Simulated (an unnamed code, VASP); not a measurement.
This is a calculation of Hf2Pd2Se2Br2O3 for VASP 6.6.1.

The input INCAR:

```
PREC     = Accurate       # precision mode
ENCUT    = 520            # plane-wave cutoff, eV
EDIFF    = 1E-7           # SCF threshold, eV
ISMEAR   = -1             # smearing method
SIGMA    = 0.05           # smearing width, eV
LREAL    = F              # projectors in reciprocal space
LASPH    = T              # aspherical terms in the spheres
NELM     = 100            # most SCF steps
ALGO     = Normal         # electronic algorithm
ISIF     = 2              # what is computed and relaxed
LWAVE    = F              # write WAVECAR
LCHARG   = F              # write CHGCAR
GGA      = PE             # functional
NBANDS   = 53             # bands
KPAR     = 4
```

KPOINTS

```
Automatic mesh
0
Gamma
  8 8 2
```

File POSCAR:

```
Hf2Pd2Se2Br2O3
1.0
    7.6864959226     -1.7322087643     -1.1912323006
    7.6864959226      1.7322087643     -1.1912323006
   -2.0511006867      0.0000000000     13.2233006169
Hf Pd Se Br O
2 2 2 2 3
Direct
    0.9451400000      0.9451400000      0.0614400000
    0.6062800000      0.6062800000      0.2830900000
    0.1792000000      0.1792000000      0.5096400000
    0.3228600000      0.3228600000      0.7430700000
    0.9223200000      0.9223200000      0.8456600000
    0.7899100000      0.7899100000      0.5880000000
    0.5864500000      0.5864500000      0.0452000000
    0.2460400000      0.2460400000      0.2865100000
    0.5970100000      0.5970100000      0.4212700000
    0.3855400000      0.3855400000      0.0730200000
    0.0309400000      0.0309400000      0.2216900000
```

Potentials or basis: VASP PAW PBE potentials, release 64 (Hf_pv, Pd, Se, Br, O).

Command:

```bash
$ cat potpaw_PBE.64/Hf_pv/POTCAR potpaw_PBE.64/Pd/POTCAR potpaw_PBE.64/Se/POTCAR potpaw_PBE.64/Br/POTCAR potpaw_PBE.64/O/POTCAR > POTCAR
$ mpirun -np 4 vasp_std > vasp.out
```

Question: Set up the same calculation for the unnamed code. Potentials there: unnamed-code PAW.

Answer: As run (the cutoff follows the program's own potentials):

The input input.yaml:

```yaml
crystal:
  lattice:
    - [7.6864959226, -1.7322087643, -1.1912323006]
    - [7.6864959226, 1.7322087643, -1.1912323006]
    - [-2.0511006867, 0.0, 13.2233006169]
  atoms:
    - { symbol: Hf, position: [0.94514, 0.94514, 0.06144] }
    - { symbol: Hf, position: [0.60628, 0.60628, 0.28309] }
    - { symbol: Pd, position: [0.1792, 0.1792, 0.50964] }
    - { symbol: Pd, position: [0.32286, 0.32286, 0.74307] }
    - { symbol: Se, position: [0.92232, 0.92232, 0.84566] }
    - { symbol: Se, position: [0.78991, 0.78991, 0.588] }
    - { symbol: Br, position: [0.58645, 0.58645, 0.0452] }
    - { symbol: Br, position: [0.24604, 0.24604, 0.28651] }
    - { symbol: O, position: [0.59701, 0.59701, 0.42127] }
    - { symbol: O, position: [0.38554, 0.38554, 0.07302] }
    - { symbol: O, position: [0.03094, 0.03094, 0.22169] }
hamiltonian:
  xc: pbe
  pseudopotentials: { kind: paw }
kpoints:
  mp_grid: { grid: [8, 8, 2] }
scf:
  occupations: { method: fermi_dirac, width: 0.05 }
output:
  forces: true
  stress: true
  eigenvalues: true
```

Potentials or basis: unnamed-code PAW.

The run is started by

```sh
$ dft run input.yaml --threads 8 --pin off --max-ram 20480MiB --backend cpu --events-out ev --progress --plain --runs-dir out
```

Both were run:

|  | VASP | unnamed code | unnamed code less VASP |
| --- | --- | --- | --- |
| gap on the k mesh at the Fermi level (eV) | 0.79 | 0.80 | +0.013 |
| least direct gap on the mesh (eV) | 0.82 | 0.84 | +0.012 |
| pressure (GPa) | -2.7 | -2.4 | +0.35 |
| largest component of the traceless stress (GPa) | 0.89 | 0.79 | -0.094 |
| rms of the force components (eV/Å) | 0.269 | 0.232 | -0.0373 |

Atom by atom the forces differ by 0.047 eV/Å (rms over components). The two sets of potentials don't hold the same shells in valence.

Caveats: spin-orbit coupling is left out, which moves the levels of the heavy elements. A k mesh can miss the band edges.

Time and hardware:

- unnamed code: 11 s of wall time on 1 NVIDIA H100 GPU, with 2 threads of an AMD EPYC 7R13 (Zen 3).

Each time is that of a single run on a shared host, so it is rough. A run may also have computed things that aren't shown. The unnamed code was a development build.
